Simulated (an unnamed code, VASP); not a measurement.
# YRh16 (Y/Rh(111)): VASP beside the unnamed code

One calculation is typed for both programs; each brings its own data sets. How far apart do they land? The structure shown is the start of the unnamed-code relaxation below; VASP solves that cell, so the two are compared at the walk's first step.

Method: plane waves, with VASP 6.6.1 beside it; PBE, in the unnamed code.

## 1. The starting structure

The cell holds 17 atoms: 16 Rh and 1 Y. Its edges and angles: a = 5.374 Å, b = 5.374 Å, c = 27.621 Å, α = 90.0°, β = 90.0°, γ = 60.0°. Vacuum lies along c.

## 2. The unnamed code: relaxation, PBE

The unnamed code runs on its default PAW (the set named soft_2) files.

The two programs are compared at the cell with which this relaxation starts, whose forces are those of its first step.

Input file input.yaml:

```yaml
crystal:
  lattice:
    - [5.374011537, -1.0e-10, 0.0]
    - [2.6870057685, 4.6540305112, 0.0]
    - [0.0, 0.0, 27.6212680179]
  atoms:
    - { symbol: Rh, position: [0.0, 0.0, 0.3258358738] }
    - { symbol: Rh, position: [0.1666666667, 0.1666666667, 0.4052649218] }
    - { symbol: Rh, position: [0.3333333333, 0.3333333333, 0.4845573361] }
    - { symbol: Rh, position: [0.0, 0.0, 0.5638340159] }
    - { symbol: Rh, position: [0.0, 0.5, 0.3258358738] }
    - { symbol: Rh, position: [0.1666666667, 0.6666666667, 0.4052649218] }
    - { symbol: Rh, position: [0.3333333333, 0.8333333333, 0.4845573361] }
    - { symbol: Rh, position: [0.0, 0.5, 0.5638340159] }
    - { symbol: Rh, position: [0.5, 0.0, 0.3258358738] }
    - { symbol: Rh, position: [0.6666666667, 0.1666666667, 0.4052649218] }
    - { symbol: Rh, position: [0.8333333333, 0.3333333333, 0.4845573361] }
    - { symbol: Rh, position: [0.5, 0.0, 0.5638340159] }
    - { symbol: Rh, position: [0.5, 0.5, 0.3258358738] }
    - { symbol: Rh, position: [0.6666666667, 0.6666666667, 0.4052649218] }
    - { symbol: Rh, position: [0.8333333333, 0.8333333333, 0.4845573361] }
    - { symbol: Rh, position: [0.5, 0.5, 0.5638340159] }
    - { symbol: "Y", position: [0.1666666667, 0.1666666667, 0.6741641262] }
kpoints:
  mp_grid: { grid: [6, 6, 1] }
hamiltonian:
  xc: pbe
scf:
  occupations: { method: fermi_dirac, width: 0.1 }
  convergence: { dr2_threshold: 1.0e-08 }
efield:
  axis: 3
  dipole_correction: true
  ramp_position: 0.97
  ramp_width: 0.06
relax:
  f_tol: 0.02
  max_steps: 60
  constraints: [{ sites: [0, 1, 4, 5, 8, 9, 12, 13] }]
output:
  dos: { projected: true, e_range: [-8, 4] }
  write_potential: true
  write_density: true
  volumetric_format: npy
  elf: true
```

Command:

```sh
> dft run input.yaml --threads 4 --pin off --max-ram 16384MiB --backend cpu --events-out ev --progress --plain --runs-dir out
```

Numbers of over 12 decimals in the logs are rounded to 6 here.

Log:

```text
Engine: dft, aarch64-unknown-linux-gnu
Pseudopotentials: kind: paw
Pseudopotential: Rh, paw, valence charge 17, recommended cutoff 420 eV (normal), Rh.paw
Pseudopotential: Y, paw, valence charge 11, recommended cutoff 420 eV (normal), Y.paw
Functional definition: PBE
  parameter kappa = 0.804
  parameter beta = 0.066725
  exchange = pbe_x(kappa = kappa, mu = beta*pi^2/3)
  correlation = pbe_c(beta = beta)
Crystal: 17 atoms, lattice volume = 690.830 Å³
Basis set: ecut = 420 eV, 13419 PW (Γ), exchange–correlation on 72×72×384 points (8 copies of the dense FFT grid, shifted against one another)
Bands: 170, of which v1, the nominal top of the filled ones, is band 142 counted from 1 (141 counted from 0)
Symmetry: 6 space group operations
Space group: P3m1 (ITA 156), of the structure as read, at distance tolerance 8.8e-5 Å
k-points: 7 of 36 (time reversal used)
Non-local potential: Rh, projectors of the file, l = 0: 3, l = 1: 2, l = 2: 2, l = 3: 1
Non-local potential: Y, projectors of the file, l = 0: 3, l = 1: 2, l = 2: 2, l = 3: 1
PAW form: soft (Blöchl's): semilocal exchange-correlation on the pseudo side does not see the compensation charge
PAW one-centre angular grid: Rh, 590 points (default); XC on 64 Gauss nodes
PAW one-centre angular grid: Y, 590 points (default); XC on 64 Gauss nodes
Initial density: superposition of atomic densities (neutral atoms: chi_scale 0, normalization atom), corrected by the library's trained network
Initial wavefunctions: pseudopotential atomic-orbital guess
Functional: x = pbe(κ = 0.804, μ = 0.219515), c = pbe(β = 0.066725)
SCF iter   1: F=—  HF=-106288.173523 eV  |F-HF|=—  |Δ(HF+E_count)|=         —  Δρ=3.61e-3  dr2=1.94e-1  ethr=1.77e-3  p=0.255 e·Å  D=6.68e-2 V/Å  ΔV_dip=-1.85 eV  dr2_dipole=9.47e-3  V_vac-E_F(+/−)=3.14/4.99 eV  ⟨swp⟩=8.1  Hψ=4915  notcnv=0  defer=3
efield: sawtooth ramp at fractional position 0.9700 (set: `efield.ramp_position`, or a place that a band, a saddle search or an elastic batch's reference lends), width 0.0600; the density the first Hamiltonian is built on has a dipole p = 0.255 e·Å; the dipole correction subtracts the counter field D = 6.68e-2 V/Å, which shifts the + side's vacuum level by -1.85 eV against the − side's; the planar-averaged density in the ramp window peaks in size at 7.3e-6 e/Å³
preconditioner: auto → LDOS  [metal: Δε(μ)=0.012 eV  Ē_g=5.260 eV  σ=0.100 eV  W_gap=0.03  n_scr=140 (ndim 8)  ℏωp=17.5 eV  f_vac=0.558  D(μ)=28.28/eV (n_scr^D=244)  β→1.0]
SCF iter   2: F=—  HF=-106288.189680 eV  |F-HF|=—  |Δ(HF+E_count)|=   1.62e-2  Δρ=1.53e-3  dr2=2.18e-2  ethr=6.84e-5  p=0.277 e·Å  D=7.24e-2 V/Å  ΔV_dip=-2.00 eV  dr2_dipole=2.48e-3  V_vac-E_F(+/−)=3.19/5.19 eV  ⟨swp⟩=2.1  Hψ=2343  notcnv=0  defer=11
SCF iter   3: F=—  HF=-106288.189580 eV  |F-HF|=—  |Δ(HF+E_count)|=   9.95e-5  Δρ=9.79e-4  dr2=1.30e-2  ethr=7.72e-6  p=0.277 e·Å  D=7.25e-2 V/Å  ΔV_dip=-2.00 eV  dr2_dipole=1.32e-3  V_vac-E_F(+/−)=3.18/5.19 eV  ⟨swp⟩=2.6  Hψ=2200  notcnv=0  defer=11
SCF iter   4: F=—  HF=-106288.187763 eV  |F-HF|=—  |Δ(HF+E_count)|=   1.82e-3  Δρ=1.99e-4  dr2=5.90e-4  ethr=4.60e-6  p=0.275 e·Å  D=7.21e-2 V/Å  ΔV_dip=-1.99 eV  dr2_dipole=1.48e-4  V_vac-E_F(+/−)=3.20/5.19 eV  ⟨swp⟩=2.0  Hψ=1793  notcnv=0  defer=11
SCF iter   5: F=—  HF=-106288.187760 eV  |F-HF|=—  |Δ(HF+E_count)|=   3.42e-6  Δρ=1.04e-4  dr2=2.24e-4  ethr=2.09e-7  p=0.273 e·Å  D=7.16e-2 V/Å  ΔV_dip=-1.98 eV  dr2_dipole=1.27e-5  V_vac-E_F(+/−)=3.21/5.19 eV  ⟨swp⟩=3.0  Hψ=2205  notcnv=0  defer=11
SCF iter   6: F=—  HF=-106288.187758 eV  |F-HF|=—  |Δ(HF+E_count)|=   1.80e-6  Δρ=3.44e-5  dr2=3.15e-5  ethr=7.92e-8  p=0.272 e·Å  D=7.13e-2 V/Å  ΔV_dip=-1.97 eV  dr2_dipole=6.78e-7  V_vac-E_F(+/−)=3.22/5.18 eV  ⟨swp⟩=2.0  Hψ=1694  notcnv=0  defer=11
SCF iter   7: F=—  HF=-106288.187677 eV  |F-HF|=—  |Δ(HF+E_count)|=   8.07e-5  Δρ=2.41e-5  dr2=6.88e-6  ethr=1.11e-8  p=0.271 e·Å  D=7.10e-2 V/Å  ΔV_dip=-1.96 eV  dr2_dipole=7.04e-7  V_vac-E_F(+/−)=3.22/5.18 eV  ⟨swp⟩=2.3  Hψ=1796  notcnv=0  defer=11
SCF iter   8: F=—  HF=-106288.189382 eV  |F-HF|=—  |Δ(HF+E_count)|=   1.71e-3  Δρ=9.36e-6  dr2=1.32e-6  ethr=2.43e-9  p=0.271 e·Å  D=7.09e-2 V/Å  ΔV_dip=-1.96 eV  dr2_dipole=2.32e-10  V_vac-E_F(+/−)=3.22/5.18 eV  ⟨swp⟩=2.7  Hψ=1854  notcnv=0  defer=10
SCF iter   9: F=—  HF=-106288.189382 eV  |F-HF|=—  |Δ(HF+E_count)|=   2.76e-9  Δρ=3.68e-6  dr2=2.35e-7  ethr=4.67e-10  p=0.271 e·Å  D=7.09e-2 V/Å  ΔV_dip=-1.96 eV  dr2_dipole=3.45e-8  V_vac-E_F(+/−)=3.22/5.18 eV  ⟨swp⟩=3.0  Hψ=2120  notcnv=0  defer=10
SCF iter  10: F=—  HF=-106288.189383 eV  |F-HF|=—  |Δ(HF+E_count)|=   2.20e-7  Δρ=1.57e-6  dr2=5.00e-8  ethr=8.30e-11  p=0.271 e·Å  D=7.09e-2 V/Å  ΔV_dip=-1.96 eV  dr2_dipole=6.62e-9  V_vac-E_F(+/−)=3.22/5.18 eV  ⟨swp⟩=2.4  Hψ=1881  notcnv=0  defer=10
[...]
atom   8  Rh    -0.00000000    -0.00263204     0.00277788
  atom   9  Rh    -0.03600886     0.02078972     0.06996976
  atom  10  Rh     0.00000000     0.19189384    -0.16491510
  atom  11  Rh    -0.00058109     0.00033549     0.00030623
  atom  12  Rh    -0.00227942     0.00131602     0.00277788
  atom  13  Rh    -0.00000000     0.00000000     0.14629405
  atom  14  Rh    -0.16618494    -0.09594692    -0.16491510
  atom  15  Rh    -0.00000000     0.00000000    -0.00773547
  atom  16  Rh     0.00000000    -0.00000000     0.00073029
  atom  17  Y      0.00000000    -0.00000000    -0.00250502
  max |Σ_I F_I| component: 3.93e-5 eV/Å
--- Band table (eV; the first three rows and the last of 7) ---
  k-point 0: bands = [... 138 lower, 5.6978, 5.6978, 5.7794, 5.9241, 5.9241, 5.9355, 6.0792, 6.1011, ... 24 higher]
  k-point 1: bands = [... 138 lower, 5.4988, 5.5276, 5.5765, 5.6537, 5.6783, 5.6798, 5.7425, 5.8632, ... 24 higher]
  k-point 2: bands = [... 138 lower, 5.0344, 5.0891, 5.1023, 5.2225, 5.2536, 5.3130, 5.3404, 5.3472, ... 24 higher]
  k-point 6: bands = [... 138 lower, 4.9702, 5.0088, 5.0508, 5.0858, 5.3146, 5.3254, 5.4122, 5.4336, ... 24 higher]
--- Relaxed structure (9 steps of the walk, 9 accepted, 0 SCFs on fresh bases) ---
  F+E_penalty+E_count = -106290.50449124 eV   max|allowed force component| = 7.735e-3 eV/Å
  atoms:
    - { symbol: Rh, position: [-1.795949010449182e-17, -1.7959490104491815e-17, 0.325836] }
    - { symbol: Rh, position: [0.166667, 0.166667, 0.405265] }
    - { symbol: Rh, position: [0.334029, 0.334029, 0.485791] }
    - { symbol: Rh, position: [-0.00448002, -0.00448002, 0.565014] }
    - { symbol: Rh, position: [0.0, 0.500000, 0.325836] }
    - { symbol: Rh, position: [0.166667, 0.666667, 0.405265] }
    - { symbol: Rh, position: [0.334029, 0.831942, 0.485791] }
    - { symbol: Rh, position: [-0.00448002, 0.508960, 0.565014] }
    - { symbol: Rh, position: [0.500000, -1.7959490104087922e-17, 0.325836] }
    - { symbol: Rh, position: [0.666667, 0.166667, 0.405265] }
    - { symbol: Rh, position: [0.831942, 0.334029, 0.485791] }
    - { symbol: Rh, position: [0.508960, -0.00448002, 0.565014] }
    - { symbol: Rh, position: [0.500000, 0.500000, 0.325836] }
    - { symbol: Rh, position: [0.666667, 0.666667, 0.405265] }
    - { symbol: Rh, position: [0.833333, 0.833333, 0.482385] }
    - { symbol: Rh, position: [0.500000, 0.500000, 0.572051] }
    - { symbol: Y, position: [0.166667, 0.166667, 0.640144] }
```

It took 4.5 min on 4 threads of Arm Neoverse V1, shared host; peak memory 2.8 GiB.

Reading the cycles: dr2 is the Hartree energy of the density residual (eV), the measure of convergence; HF is the Harris–Foulkes estimate of the energy, which meets the free energy F at convergence.

[end of part 1 of 2]

[Lines on the potential files, build, host, timing and source positions are cut from VASP's logs without a mark.]

[Logs are printed without paths, hosts, clocks, repeated set-up lines and the standing remarks that a program may print on its own settings, such as how far it seeks lower states.]

[Hosts, paths, dates, database ids (printed as entryN), source tags and the programs' standing remarks are cut or masked in the printed files.]

[VASP runs that did not converge can be left out without a line of their own.]
